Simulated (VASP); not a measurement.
Level of theory: RPBE GGA, VASP's PBE PAW potentials (set 64) (plane waves; VASP).

A VASP calculation is set up with these files.

**POSCAR**
```
EuO
1.0
  0.0000000000   2.5700000000   2.5700000000
  2.5700000000   0.0000000000   2.5700000000
  2.5700000000   2.5700000000   0.0000000000
Eu O
1 1
Cart
  0.0000000000   0.0000000000   0.0000000000
  2.5700000000   2.5700000000   2.5700000000
```

File KPOINTS:
```
kpoints
0
Gamma
  8 8 8
```

**INCAR**
```
SYSTEM = EuO
PREC = Accurate
ENCUT = 520
EDIFF = 1E-6
NELM = 100
ALGO = Normal
LREAL = .FALSE.
LASPH = .TRUE.
ISMEAR = 0
SIGMA = 0.05
GGA = RP
LMAXMIX = 6
LWAVE = .FALSE.
LCHARG = .FALSE.
IBRION = 2
ISIF = 3
NSW = 60
EDIFFG = -0.01
```

POTCAR, in this order: Eu_2 O (PBE.64 set). Program: vasp_std.

What VASP printed:

File OSZICAR:
```
       N       E                     dE             d eps       ncg     rms          rms(c)
DAV:   1     0.102786059749E+03    0.10279E+03   -0.63695E+03   654   0.121E+03
DAV:   2    -0.397970469726E+01   -0.10677E+03   -0.10061E+03   973   0.345E+02
DAV:   3    -0.141139237800E+02   -0.10134E+02   -0.10019E+02   998   0.101E+02
DAV:   4    -0.142681086693E+02   -0.15418E+00   -0.15382E+00   994   0.112E+01
DAV:   5    -0.142692545182E+02   -0.11458E-02   -0.11455E-02   967   0.832E-01    0.138E+01
DAV:   6    -0.124298889672E+02    0.18394E+01   -0.13742E+01  1000   0.286E+01    0.140E+01
DAV:   7    -0.123269829990E+02    0.10291E+00   -0.65053E-01  1006   0.735E+00    0.827E+00
DAV:   8    -0.123527424181E+02   -0.25759E-01   -0.89875E-02   984   0.410E+00    0.749E-01
DAV:   9    -0.123526016736E+02    0.14074E-03   -0.48450E-03   831   0.671E-01    0.132E-01
DAV:  10    -0.123537734861E+02   -0.11718E-02   -0.12853E-03   701   0.350E-01    0.119E-01
DAV:  11    -0.123538408058E+02   -0.67320E-04   -0.15788E-04  1002   0.142E-01    0.395E-02
DAV:  12    -0.123538521831E+02   -0.11377E-04   -0.35344E-05   722   0.532E-02    0.285E-03
DAV:  13    -0.123538525160E+02   -0.33290E-06   -0.12825E-06   841   0.113E-02
   1 F= -.12353853E+02 E0= -.12353853E+02  d E =-.123539E+02
       N       E                     dE             d eps       ncg     rms          rms(c)
DAV:   1    -0.128983263082E+02   -0.54447E+00   -0.10014E+01   862   0.340E+01    0.736E+00
DAV:   2    -0.124812868955E+02    0.41704E+00   -0.29196E+00   941   0.134E+01    0.153E+00
DAV:   3    -0.124080285006E+02    0.73258E-01   -0.25093E-01   979   0.584E+00    0.125E+00
DAV:   4    -0.123845018155E+02    0.23527E-01   -0.54820E-02   977   0.354E+00    0.632E-01
DAV:   5    -0.123843827853E+02    0.11903E-03   -0.75221E-03   958   0.822E-01    0.116E-01
DAV:   6    -0.123842620373E+02    0.12075E-03   -0.11558E-03  1024   0.373E-01    0.224E-02
DAV:   7    -0.123842659599E+02   -0.39225E-05   -0.41629E-05   919   0.692E-02    0.117E-02
DAV:   8    -0.123842650140E+02    0.94583E-06   -0.43405E-06   885   0.282E-02
   2 F= -.12384265E+02 E0= -.12384265E+02  d E =-.304125E-01
       N       E                     dE             d eps       ncg     rms          rms(c)
DAV:   1    -0.124183332742E+02   -0.34067E-01   -0.58354E-01   874   0.812E+00    0.179E+00
DAV:   2    -0.123936464530E+02    0.24687E-01   -0.16676E-01   944   0.325E+00    0.367E-01
DAV:   3    -0.123895884504E+02    0.40580E-02   -0.15218E-02   978   0.143E+00    0.337E-01
DAV:   4    -0.123882099285E+02    0.13785E-02   -0.32329E-03   982   0.811E-01    0.138E-01
DAV:   5    -0.123881964626E+02    0.13466E-04   -0.14816E-04   786   0.126E-01    0.351E-02
DAV:   6    -0.123881925617E+02    0.39009E-05   -0.10134E-05   944   0.411E-02    0.549E-03
DAV:   7    -0.123881925418E+02    0.19953E-07   -0.10775E-06   396   0.112E-02
   3 F= -.12388193E+02 E0= -.12388193E+02  d E =-.343400E-01
```

OUTCAR:
```
------------------------ aborting loop because EDIFF is reached ----------------------------------------
  FORCE on cell =-STRESS in cart. coord.  units (eV):
  Direction    XX          YY          ZZ          XY          YZ          ZX
  --------------------------------------------------------------------------------------
  Total        0.0026129      0.0026129      0.0026129     -0.0000000     -0.0000000      0.0000000
  in kB        0.1310513      0.1310513      0.1310513     -0.0000000     -0.0000000      0.0000000
  external PRESSURE =       0.1310513 kB  Pullay stress =       0.0000000 kB
  volume of cell :       31.94
      direct lattice vectors                 reciprocal lattice vectors
     0.000000000  2.518361530  2.518361530    -0.198541788  0.198541788  0.198541788
     2.518361530 -0.000000000  2.518361530     0.198541788 -0.198541788  0.198541788
     2.518361530  2.518361530  0.000000000     0.198541788  0.198541788 -0.198541788
  FREE ENERGIE OF THE ION-ELECTRON SYSTEM (eV)
  ---------------------------------------------------
  free  energy   TOTEN  =       -12.3881925418 eV

  energy  without entropy=      -12.3881925418  energy(sigma->0) =      -12.38819254

 reached required accuracy - stopping structural energy minimisation
```
(Selected blocks of OUTCAR.)

CONTCAR:
```
EuO
   1.00000000000000
     0.0000000000000000    2.5183615299777866    2.5183615299777866
     2.5183615299777866   -0.0000000000000000    2.5183615299777866
     2.5183615299777866    2.5183615299777866    0.0000000000000000
  Eu              O
     1     1
Direct
     0.0000000000000000    0.0000000000000000    0.0000000000000000
     0.5000000000000000    0.5000000000000000    0.5000000000000000
```

The 4f electrons are frozen in the core of the lanthanide potential, so 4f levels, which can set the real gap, and their magnetism are missing. Energy and stress use the plane-wave basis of the starting cell.

The compound is EuO in the rock salt structure. This run relaxes it. Symmetry was kept, so distortions that lower it aren't found.
